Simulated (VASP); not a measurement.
# Dy5C (P-3m1) in VASP: relaxation of cell and atoms with PBE

Aim: the relaxation of cell and atoms of Dy5C with PBE.

Program: VASP 6.6.1. These are calculated values, not measurements. Logs are shortened: lines on timing, memory, paths and dates and some standing lists are left out, and cuts for length are marked.

### 1 The cell of the first run

The structure is trigonal, space group P-3m1 (No. 164). The conventional cell has a = 5.387 Å, b = 5.387 Å, c = 6.803 Å, α = 90.00°, β = 90.00°, γ = 120.00°. Within 3.6 Å of Dy (site symmetry 2/m) lie 2 C at 2.69 Å and 6 Dy at 2.69 to 3.31 Å. Within 4.3 Å of Dy (site symmetry 3m) lie 9 Dy at 3.25 to 4.18 Å and 3 C at 4.27 Å. Within 3.6 Å of C (site symmetry -3m) lie 6 Dy at 2.69 Å.

The cell was generated, and may not be a known phase.

### 2 Relaxation of cell and atoms, PBE

Input file INCAR:

```
PREC = Accurate
ENCUT = 600
EDIFF = 1E-7
ISMEAR = 0
SIGMA = 0.2
LREAL = False
LASPH = True
NELM = 200
ALGO = Normal
ISIF = 3
LWAVE = False
LCHARG = False
GGA = PE
IBRION = 2
NSW = 36
EDIFFG = -0.08
GGA_COMPAT = False
NELMIN = 4
LMAXMIX = 6
```

Input file KPOINTS:

```
Automatic mesh
0
Gamma
  4 4 3
```

Input file POSCAR:

```
Dy5C
1.0
    5.3868181400      0.0000000000      0.0000000000
   -2.6934090700      4.6651213600      0.0000000000
    0.0000000000      0.0000000000      6.8034537400
Dy C
5 1
Direct
    0.5000000000      0.0000000000      0.0000000000
    0.0000000000      0.5000000000      0.0000000000
    0.5000000000      0.5000000000      0.0000000000
    0.3333333300      0.6666666700      0.4297819400
    0.6666666700      0.3333333300      0.5702180600
    0.0000000000      0.0000000000      0.0000000000
```

Potentials or basis: VASP PAW PBE potentials, release 64 (Dy_3, C), 4f in core.

On the command line:

```console
$ cat potpaw_PBE.64/Dy_3/POTCAR potpaw_PBE.64/C/POTCAR > POTCAR
$ mpirun -np 1 vasp_std > vasp.out
```

OUTCAR:

```text
PREC = Accurate
   ENCUT = 600
   EDIFF = 1E-7
   ISMEAR = 0
   LREAL = False
   LASPH = True
   NELM = 200
   ISIF = 3
   GGA = PE
   IBRION = 2
   NSW = 36
   EDIFFG = -0.08
   NELMIN = 4

 ion  position               nearest neighbor table
   1  0.500  0.000  0.000-   6 2.69   6 2.69   2 2.69   3 2.69   3 2.69   2 2.69   4 3.31   5 3.31

   2  0.000  0.500  0.000-   3 2.69   3 2.69   6 2.69   6 2.69   1 2.69   1 2.69   4 3.31   5 3.31

   3  0.500  0.500  0.000-   2 2.69   2 2.69   6 2.69   1 2.69   1 2.69   6 2.69   4 3.31   5 3.31

   4  0.333  0.667  0.430-   5 3.25   5 3.25   5 3.25   2 3.31   1 3.31   3 3.31
   5  0.667  0.333  0.570-   4 3.25   4 3.25   4 3.25   2 3.31   1 3.31   3 3.31
   6  0.000  0.000  0.000-   1 2.69   1 2.69   3 2.69   2 2.69   2 2.69   3 2.69

  LATTYP: Found a hexagonal cell.
 ALAT       =     5.3868181400
 C/A-ratio  =     1.2629818871

  Lattice vectors:

 A1 = (   5.3868181400,   0.0000000000,   0.0000000000)
 A2 = (  -2.6934090700,   4.6651213600,   0.0000000000)
 A3 = (   0.0000000000,   0.0000000000,   6.8034537400)

Analysis of symmetry for initial positions (statically):
=====================================================================
 Subroutine PRICEL returns:
 Original cell was already a primitive cell.

 Routine SETGRP: Setting up the symmetry group for a
 hexagonal supercell.

 Subroutine GETGRP returns: Found 12 space group operations
 (whereof 12 operations were pure point group operations)
 out of a pool of 24 trial point group operations.

The static configuration has the point symmetry D_3d.

Analysis of symmetry for dynamics (positions and initial velocities):
=====================================================================
 Subroutine PRICEL returns:
 Original cell was already a primitive cell.

 Routine SETGRP: Setting up the symmetry group for a
 hexagonal supercell.

 Subroutine GETGRP returns: Found 12 space group operations
 (whereof 12 operations were pure point group operations)
 out of a pool of 24 trial point group operations.

The dynamic configuration has the point symmetry D_3d.

 Subroutine INISYM returns: Found 12 space group operations
 (whereof 12 operations are pure point group operations),
 and found     1 'primitive' translations

----------------------------------------------------------------------------------------

                                     Primitive cell

  volume of cell :     170.9719

  direct lattice vectors                    reciprocal lattice vectors
     5.386818140  0.000000000  0.000000000     0.185638344  0.107178348  0.000000000
    -2.693409070  4.665121360  0.000000000     0.000000000  0.214356696  0.000000000
     0.000000000  0.000000000  6.803453740     0.000000000  0.000000000  0.146984170

  length of vectors
     5.386818140  5.386818144  6.803453740     0.214356696  0.214356696  0.146984170

  position of ions in fractional coordinates (direct lattice)
     0.500000000  0.000000000  0.000000000
     1.000000000  0.500000000  0.000000000
     0.500000000  0.500000000  0.000000000
     0.333333330  0.666666670  0.429781940
     0.666666670  0.333333330  0.570218060
     0.000000000  0.000000000  0.000000000

  ion indices of the primitive-cell ions
   primitive index   ion index
                 1           1
                 2           2
                 3           3
                 4           4
                 5           5
                 6           6

----------------------------------------------------------------------------------------

 KPOINTS: Automatic mesh

Automatic generation of k-mesh.
 Grid dimensions read from file:
 generate k-points for:    4    4    3

 Generating k-lattice:

  Cartesian coordinates                     Fractional coordinates (reciprocal lattice)
     0.046409586  0.026794587  0.000000000     0.250000000 -0.000000000  0.000000000
     0.000000000  0.053589174  0.000000000     0.000000000  0.250000000  0.000000000
     0.000000000  0.000000000  0.048994723     0.000000000  0.000000000  0.333333333

  Length of vectors
     0.053589174  0.053589174  0.048994723

  Shift w.r.t. Gamma in fractional coordinates (k-lattice)
     0.000000000  0.000000000  0.000000000

 Subroutine IBZKPT returns following result:
 ===========================================

 Found      9 irreducible k-points:

 Following reciprocal coordinates:
            Coordinates               Weight
  0.000000  0.000000  0.000000      1.000000
  0.250000  0.000000  0.000000      6.000000
  0.500000  0.000000  0.000000      3.000000
  0.250000  0.250000  0.000000      6.000000
  0.000000  0.000000  0.333333      2.000000
  0.250000  0.000000  0.333333      6.000000
  0.000000  0.250000  0.333333      6.000000
  0.500000  0.000000  0.333333      6.000000
  0.250000  0.250000  0.333333     12.000000
   k-points           NKPTS =      9   k-points in BZ     NKDIM =      9   number of bands    NBANDS=     29
   number of dos      NEDOS =    301   number of ions     NIONS =      6
   total plane-waves  NPLWV = 124416
   dimension x,y,z NGX =    48 NGY =   48 NGZ =   54
   dimension x,y,z NGXF=    96 NGYF=   96 NGZF=  108
   ions per type =               5   1
   NGX,Y,Z   is equivalent  to a cutoff of  14.81, 14.81, 13.20 a.u.
   NGXF,Y,Z  is equivalent  to a cutoff of  29.63, 29.63, 26.39 a.u.
 SYSTEM =  unknown system
   PREC   = accura    normal or accurate (medium, high low for compatibility)
   ISTART =      0    job   : 0-new  1-cont  2-samecut
   ICHARG =      2    charge: 1-file 2-atom 10-const
   ISPIN  =      1    spin polarized calculation?
   LNONCOLLINEAR =      F non collinear calculations
   LSORBIT =      F    spin-orbit coupling
   LASPH  =      T    aspherical Exc in radial PAW
   ENCUT  =  600.0 eV  44.10 Ry    6.64 a.u.  10.76 10.76 13.59*2*pi/ulx,y,z
   NELM   =    200;   NELMIN=  4; NELMDL= -5     # of ELM steps
   EDIFF  = 0.1E-06   stopping-criterion for ELM
   LREAL  =      F    real-space projection
   EDIFFG = -.8E-01   stopping-criterion for IOM
   NSW    =     36    number of steps for IOM
   IBRION =      2    ionic relax: 0-MD 1-quasi-New 2-CG
   NFREE  =      1    steps in history (QN), initial steepest desc. (CG)
   ISIF   =      3    stress and relaxation
   ISYM   =      2    0-nonsym 1-usesym 2-fastsym
   POTIM  = 0.5000    time-step for ionic-motion
   TEBEG  =    0.0;   TEEND  =   0.0 temperature during run
   PSTRESS=    0.0 pullay stress
   NELECT =      49.0000    total number of electrons
   NUPDOWN=      -1.0000    fix difference up-down
   EMIN   =  10.00;   EMAX   =-10.00  energy-range for DOS
   EFERMI =   0.00;   METHOD = LEGACY
   ISMEAR =     0;   SIGMA  =   0.20  broadening in eV -4-tet -1-fermi 0-gaus
   EFERMI_NEDOS =   21; number of points for ismear=-14 and -15
   IALGO  =     38    algorithm
   IMIX   =      4    mixing-type and parameters
     AMIX     =   0.40;   BMIX     =  1.00
     AMIX_MAG =   1.60;   BMIX_MAG =  1.00
  volume/ion in A,a.u.               =      28.50       192.30
  Fermi-wavevector in a.u.,A,eV,Ry     =   1.079357  2.039690 15.850957  1.165012
  Thomas-Fermi vector in A             =   2.215320
   LORBIT       =      0    0 simple, 1 ext, 2 COOP (PROOUT), +10 PAW based schemes
   GGA     = PE    functional components
   LHFCALC =     F    Hartree Fock is set to
   AEXX    =    0.0000 exact exchange contribution
   IVDW    =     0    specifies the selected vdW correction
   LEPSILON=     F    determine dielectric tensor
   LRPA    =     F    only Hartree local field effects (RPA)
 conjugate gradient relaxation of ions
 non-spin polarized calculation
 Gauss-broadening in eV      SIGMA  =   0.20
  energy-cutoff  :      600.00
  volume of cell :      170.97
 maximum number of plane-waves:      5739
 NGX is ok and might be reduce to    48
   NGX = 21   NGY = 21   NGZ = 27

--------------------------------------- Ionic step        1  -------------------------------------------

 number of electron      49.0000002 magnetization

 Free energy of the ion-electron system (eV)
  ---------------------------------------------------
  ext. energy  EPLUGINS =         0.00000000
  ---------------------------------------------------
  free energy    TOTEN  =       -22.95351945 eV

  energy without entropy =      -22.81174360  energy(sigma->0) =      -22.88263153

------------------------ aborting loop because EDIFF is reached ----------------------------------------

  FORCE on cell =-STRESS in cart. coord.  units (eV):
  Direction    XX          YY          ZZ          XY          YZ          ZX
  --------------------------------------------------------------------------------------
  -------------------------------------------------------------------------------------
  Total       12.1732820     12.1732820     -0.0261948      0.0000000      0.0000000     -0.0000000
  in kB      114.0758117    114.0758119     -0.2454712      0.0000000      0.0000000     -0.0000000
  external PRESSURE =      75.9687175 kB  Pullay stress =       0.0000000 kB
[... 101 lines left out ...]
  FREE ENERGIE OF THE ION-ELECTRON SYSTEM (eV)
  ---------------------------------------------------
  free  energy   TOTEN  =       -24.0208869705 eV

  energy  without entropy=      -23.8122971014  energy(sigma->0) =      -23.91659204

[... ionic steps 4 to 10 ...]

--------------------------------------- Ionic step       11  -------------------------------------------

 number of electron      49.0000004 magnetization

------------------------ aborting loop because EDIFF is reached ----------------------------------------

  FORCE on cell =-STRESS in cart. coord.  units (eV):
  Direction    XX          YY          ZZ          XY          YZ          ZX
  --------------------------------------------------------------------------------------
  -------------------------------------------------------------------------------------
  Total       -0.4072877     -0.4072877     -0.3051796      0.0000000     -0.0000000      0.0000000
  in kB       -3.3795495     -3.3795495     -2.5322870      0.0000000     -0.0000000      0.0000000
  external PRESSURE =      -3.0971286 kB  Pullay stress =       0.0000000 kB
[... 65 lines left out ...]
  energy  without entropy=      -24.5120026444  energy(sigma->0) =      -24.61038838

--------------------------------------- Ionic step       13  -------------------------------------------

 number of electron      49.0000003 magnetization

 Free energy of the ion-electron system (eV)
  ---------------------------------------------------
  ext. energy  EPLUGINS =         0.00000000
  ---------------------------------------------------
  free energy    TOTEN  =       -24.70894575 eV

  energy without entropy =      -24.51288634  energy(sigma->0) =      -24.61091604

 E-fermi :   2.2726     XC(G=0):  -9.1294

 val. band max:        2.2726177454   @ k =   0.5000   0.0000   0.0000
 cond. band min:       2.2770388060   @ k =   0.5000   0.0000   0.3333
 fundamental gap:      0.0044210606
 Fermi energy:         2.2726429545

 k-point     1 :       0.0000    0.0000    0.0000
  band No.  band energies     occupation
      1     -22.2357      2.00000
      2     -21.7139      2.00000
      3     -21.7139      2.00000
      4     -21.6325      2.00000
      5     -21.4604      2.00000
      6     -21.4604      2.00000
[... 310 lines left out ...]
  FREE ENERGIE OF THE ION-ELECTRON SYSTEM (eV)
  ---------------------------------------------------
  free  energy   TOTEN  =       -24.7089457459 eV

  energy  without entropy=      -24.5128863363  energy(sigma->0) =      -24.61091604

 reached required accuracy - stopping structural energy minimisation
```

Wall time 9.1 min (1 thread of AMD EPYC 9R45 (Zen 5), shared host); peak memory 0.35 GiB.

Results:

```yaml
Free_energy: -24.7089 eV
Relaxed_volume: 31.79 Å³/atom
Relaxed_cell: a = 5.994 Å, b = 5.994 Å, c = 6.131 Å, α = 90.00°, β = 90.00°, γ = 120.00°
Space_group_after_relaxing_to_0.1_Å: P6/mmm (No. 191)
Energy_gained_by_relaxing: 292.6 meV/atom
Ionic_steps: 13
Pressure_after_relaxing: 0.1 GPa
Largest_force_after_relaxing: 0.074 eV/Å
Band_gap_on_the_k_mesh: zero (an odd number of electrons rules out a gap without spin polarisation)
```

Forces on the atoms (eV/Å):
```
Dy   0.000  0.000  0.000
Dy   0.000  0.000  0.000
Dy   0.000  0.000  0.000
Dy   0.000  0.000  0.074
Dy   0.000  0.000 -0.074
C    0.000  0.000  0.000
```

The path:
```
step  energy change (eV)  largest force (eV/Å)  pressure (GPa)  volume (Å³)
   1              0.0000                0.5805            7.60       170.97
   2             -1.0674                0.7396           -1.03       206.04
   3             -1.0674                0.7396           -1.04       206.08
   4             -1.2141                0.8906           -0.76       202.01
   5             -1.4447                1.1645            0.74       189.19
   6             -1.5542                0.9135            0.59       189.11
   7             -1.6676                0.0685            0.44       188.80
   8             -1.6728                0.2338            0.43       188.87
   9             -1.7328                0.1638            0.04       191.01
  10             -1.7511                0.0922           -0.39       193.56
  11             -1.7521                0.1043           -0.31       193.09
  12             -1.7553                0.0809           -0.02       191.27
  13             -1.7554                0.0744            0.06       190.77
```

Final structure:
```
Dy C
1.0
     5.99391    0.00000    0.00000
    -2.99695    5.19088    0.00000
     0.00000    0.00000    6.13131
Dy C
5 1
Direct
  0.50000 0.00000 0.00000
  0.00000 0.50000 0.00000
  0.50000 0.50000 0.00000
  0.33333 0.66667 0.49680
  0.66667 0.33333 0.50320
  0.00000 0.00000 0.00000
```

Levels at points of the mesh, in eV from the Fermi level:
```
           k point  band 20  band 21  band 22  band 23  band 24  band 25  band 26  band 27  band 28  band 29
(0.00, 0.00, 0.00)    -0.60    -0.60    -0.52    -0.52    -0.39     0.00     0.00     0.23     0.23     0.69
(0.50, 0.00, 0.00)    -1.31    -1.30    -1.13    -0.37    -0.09    -0.02     0.00     0.54     0.57     0.92
```

Caveat: the highest band is partly filled, so the run has too few bands; spin-orbit coupling is left out, which moves the levels of the heavy elements; the 4f electrons are frozen in the core, so they carry no moment and show no levels; the relaxation stopped at a loose force limit of 0.08 eV/Å, so its end isn't a converged minimum.
